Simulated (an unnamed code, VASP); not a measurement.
# SnO2 in two plane-wave programs, part 3 of 3

Wanted: the spread between two codes on one cell, functional and k mesh. The cell is taken from a series of runs on this material, whose earlier steps may have relaxed, scaled, displaced or heated it; both programs get it as it stands.

VASP 6.6.1 and the unnamed code.

So far: unnamed code: zone-centre phonons, PBE, pair 1; VASP: zone-centre phonons, PBE, pair 1; Differences; the unnamed code: zone-centre phonons, PBE, pair 2; VASP: zone-centre phonons, PBE, pair 2; Side by side.

## 8. The unnamed code: zone-centre phonons, PBE, pair 3

Level of this step: the unnamed code beside VASP: Kohn-Sham DFT, plane waves, PBE (unnamed code).

Second derivatives magnify differences that forces hide, and they need a tight electronic threshold.

The cell is taken from a series of runs on this material, whose earlier steps may have relaxed, scaled, displaced or heated it; both programs get it as it stands.

File input.yaml:

```yaml
crystal:
  lattice:
    - [3.2254830621, 0.0, 0.0]
    - [-1.612741531, 2.7933502713, 0.0]
    - [0.0, 0.0, 28.7]
  atoms:
    - { symbol: Sn, position: [0.3333333333, 0.6666666667, 0.3484320557] }
    - { symbol: O, position: [0.6666666667, 0.3333333333, 0.3910386978] }
    - { symbol: O, position: [0.6666666667, 0.3333333333, 0.3058254136] }
  periodic: [true, true, false]
kpoints:
  mp_grid: { grid: [12, 12, 1] }
hamiltonian:
  xc: pbe
  pseudopotentials: { kind: paw, paw: { folder: soft_1 } }
scf:
  occupations: { method: gaussian, width: 0.02 }
output:
  eigenvalues: true
phonons:
  method: dfpt
```

The run is started by

```bash
$ dft run input.yaml --threads 4 --pin off --max-ram 16384MiB --backend cpu --events-out ev --progress --plain --runs-dir out
```

Numbers of over 12 decimals in the logs are rounded to 6 here.

What it wrote:

```text
[...]
Crystal: 3 atoms, lattice volume = 258.584 Å³
Basis set: ecut = 420 eV, 5159 PW (Γ), exchange–correlation on 48×48×384 points (8 copies of the dense FFT grid, shifted against one another)
Bands: 17, of which v1, the nominal top of the filled ones, is band 13 counted from 1 (12 counted from 0)
Symmetry: 12 space group operations
[...]
k-point 2: bands = [... 9 lower, -10.1200, -9.9534, -9.2071, -8.5903, -6.9094, -2.1908, -0.7650, 0.1274]
  k-point 42: bands = [... 9 lower, -11.2982, -11.2011, -9.7980, -8.2358, -4.8018, -3.2764, 0.4942, 0.5791]
[...]
ASR residual: 1.222e-4 → 0.000e0 eV/Å²; symmetrization residual: 1.327e-5 eV/Å²
[...]
ASR residual per site (eV/Å²): 1.22e-4 3.82e-5 1.74e-5
  Γ frequencies (cm⁻¹): -193.38 -193.38 0.00 0.00 0.00 271.80 271.80 455.98 608.42
[...]
[key lines of the parts left out:]
SCF converged after 10 iterations
Free energy (F): -7156.999840 eV
Fermi energy:    -8.095168 eV
```

It took 38 s on 4 threads of Arm Neoverse V1, shared host; peak memory 1 GiB.

## 9. VASP: zone-centre phonons, PBE, pair 3

The same cell, functional, mesh and smearing now go to VASP, with its own data sets.

File INCAR:

```
SYSTEM = SnO2
PREC = Accurate
ENCUT = 600
EDIFF = 1E-08
NELM = 120
ISMEAR = 0
SIGMA = 0.02
LREAL = .FALSE.
ALGO = Normal
GGA = PE
NBANDS = 19
LORBIT = 11
LWAVE = .FALSE.
LCHARG = .FALSE.
ISIF = 2
IBRION = 8
LASPH = .TRUE.
GGA_COMPAT = .FALSE.
EFERMI = MIDGAP
NELMDL = -8
KPAR = 2
```

File POSCAR:

```
SnO2
1.0
    3.2254830621      0.0000000000      0.0000000000
   -1.6127415310      2.7933502713      0.0000000000
    0.0000000000      0.0000000000     28.7000000000
Sn O
1 2
Direct
    0.3333333333      0.6666666667      0.3484320557
    0.6666666666      0.3333333334      0.3910386978
    0.6666666666      0.3333333334      0.3058254136
```

File KPOINTS:

```
Automatic mesh
0
Gamma
12 12 1
0 0 0
```

PAW data sets: Sn_d and O (PBE family, release 64).

The run is started by

```bash
$ mpirun -np 2 vasp_std
```

What it wrote:

```text
[... set-up lines as in an earlier step ...]
 entering main loop
       N       E                     dE             d eps       ncg     rms          rms(c)
DAV:   1     0.243521223458E+03    0.24352E+03   -0.12138E+04   802   0.123E+03
DAV:   2     0.199934119973E+02   -0.22353E+03   -0.21592E+03   997   0.272E+02
DAV:   3    -0.185086266595E+02   -0.38502E+02   -0.37133E+02   891   0.131E+02
DAV:   4    -0.196351890584E+02   -0.11266E+01   -0.11253E+01   954   0.278E+01
[...]
DAV:  26    -0.165945467936E+02   -0.43611E-07    0.13899E-11   799   0.815E-05    0.128E-05
DAV:  27    -0.165945468286E+02   -0.35015E-07   -0.88978E-11   683   0.777E-05    0.441E-06
DAV:  28    -0.165945468343E+02   -0.56471E-08    0.12776E-10   697   0.525E-05
   1 F= -.16594547E+02 E0= -.16594547E+02  d E =-.544381E-09
 Linear response reoptimize wavefunctions to high precision
DAV:   1    -0.165945468380E+02   -0.37203E-08    0.11378E-10   661   0.343E-05
DAV:   2    -0.165945468380E+02    0.30923E-10    0.13243E-10   585   0.134E-05
 Linear response DOF=           4
 Linear response progress:
[...]
RMM:  13    -0.358093926644E+00    0.13912E-07    0.92720E-09  6145   0.493E-05    0.136E-06
RMM:  14    -0.358093950831E+00   -0.24187E-07   -0.20773E-10  5539   0.256E-05    0.710E-07
RMM:  15    -0.358093944988E+00    0.58434E-08   -0.73262E-09  4565   0.171E-05    0.264E-07
 first order change of Fermi-energy   0.16995E-04
 force on displaced ion       2 direction 1 :  -0.768  -0.001  -0.001
 Linear response progress:
  Degree of freedom:   4/  4
       N       E                     dE             d eps       ncg     rms          rms(c)
RMM:   1    -0.408257549740E+00   -0.40826E+00    0.21505E-01  1442   0.382E+00
RMM:   2    -0.397400330920E+00    0.10857E-01   -0.12050E-02  1264   0.764E-01    0.206E-01
RMM:   3    -0.397858412904E+00   -0.45808E-03   -0.23844E-03  1297   0.327E-01    0.920E-02
RMM:   4    -0.398169795956E+00   -0.31138E-03   -0.30581E-04  1313   0.133E-01    0.905E-02
[...]
RMM:  18    -0.398551473321E+00    0.81044E-07   -0.15835E-07  1456   0.750E-05    0.312E-06
RMM:  19    -0.398551467456E+00    0.58655E-08    0.16973E-07  1479   0.435E-05    0.797E-07
RMM:  20    -0.398551461422E+00    0.60341E-08    0.40141E-09  1450   0.293E-05    0.554E-07
 first order change of Fermi-energy  -0.87247E+00
 force on displaced ion       2 direction 3 :  -0.000   0.000 -15.708
 Linear response finished
```

Parts of OUTCAR (step 9):

```text
  Total       -3.6599435     -3.6599435      0.0566033     -0.0000000      0.0000000      0.0000000
  in kB      -22.6768590    -22.6768590      0.3507116     -0.0000000      0.0000000      0.0000000
  external PRESSURE =     -15.0010021 kB  Pullay stress =       0.0000000 kB

 POSITION                                       TOTAL-FORCE (eV/Angst)
 -----------------------------------------------------------------------------------
     -0.00000      1.86223     10.00000        -0.000000     -0.000000      0.000000
      1.61274      0.93112     11.22281         0.000000      0.000000      0.054735
      1.61274      0.93112      8.77719         0.000000      0.000000     -0.054735
 -----------------------------------------------------------------------------------
    total drift:                                0.000000     -0.000000     -0.000066

[... 1 part as in an earlier step ...]

[... 1 further part left out ...]
```

## 10. Side by side

Compared:

| quantity | unnamed code | VASP | difference |
| --- | --- | --- | --- |
| optical mode 1 to 2 (imaginary, printed as negative) (cm⁻¹) | -193.4 | -186.2 | -7.2 |
| optical mode 3 to 4 (cm⁻¹) | 271.8 | 277.8 | -2.16 % |
| optical mode 5 (cm⁻¹) | 456.0 | 455.0 | +0.21 % |
| optical mode 6 (cm⁻¹) | 608.4 | 609.0 | -0.09 % |

Modes are paired by rising frequency, not by their patterns, so a pair may set unlike modes beside each other; they are those without the splitting of longitudinal modes. Where the cell holds vacuum, a pressure given here is an average over it and none of the material.

## 11. Summary of results

```
r.m.s. difference of the optical zone-centre modes, each program's sorted by frequency (zone-centre phonons, PBE, pair 1) : 6.7 cm⁻¹
difference in optical mode 3 (zone-centre phonons, PBE, pair 1)                                                           : -2.0 %
r.m.s. difference of the optical zone-centre modes, each program's sorted by frequency (zone-centre phonons, PBE, pair 2) : 6.1 cm⁻¹
difference in optical mode 3 to 4 (zone-centre phonons, PBE, pair 2)                                                      : -2.0 %
r.m.s. difference of the optical zone-centre modes, each program's sorted by frequency (zone-centre phonons, PBE, pair 3) : 5.4 cm⁻¹
difference in optical mode 3 to 4 (zone-centre phonons, PBE, pair 3)                                                      : -2.2 %
```

What this shows: The r.m.s. difference of the optical zone-centre modes, each program's sorted by frequency is 6.7 cm⁻¹ (zone-centre phonons, PBE, pair 1). Among the rows given in per cent, the largest difference of the zone-centre phonons, PBE, pair 1 pair is in optical mode 3, -2.0 %. What causes the difference of the zone-centre phonons, PBE, pair 1 pair stays open here. Among the rows given in per cent, the largest difference of the zone-centre phonons, PBE, pair 2 pair is in optical mode 3 to 4, -2.0 %. Among the rows given in per cent, the largest difference of the zone-centre phonons, PBE, pair 3 pair is in optical mode 3 to 4, -2.2 %. How closely two codes agree says nothing of how well the functional describes the real material.

[Lines on the potential files, build, host, timing and source positions are cut from VASP's logs without a mark.]

[Logs are printed without paths, hosts, clocks, repeated set-up lines and the standing remarks that a program may print on its own settings, such as how far it seeks lower states.]

[Hosts, paths, dates, database ids (printed as entryN), source tags and the programs' standing remarks are cut or masked in the printed files.]

[VASP runs that did not converge can be left out without a line of their own.]
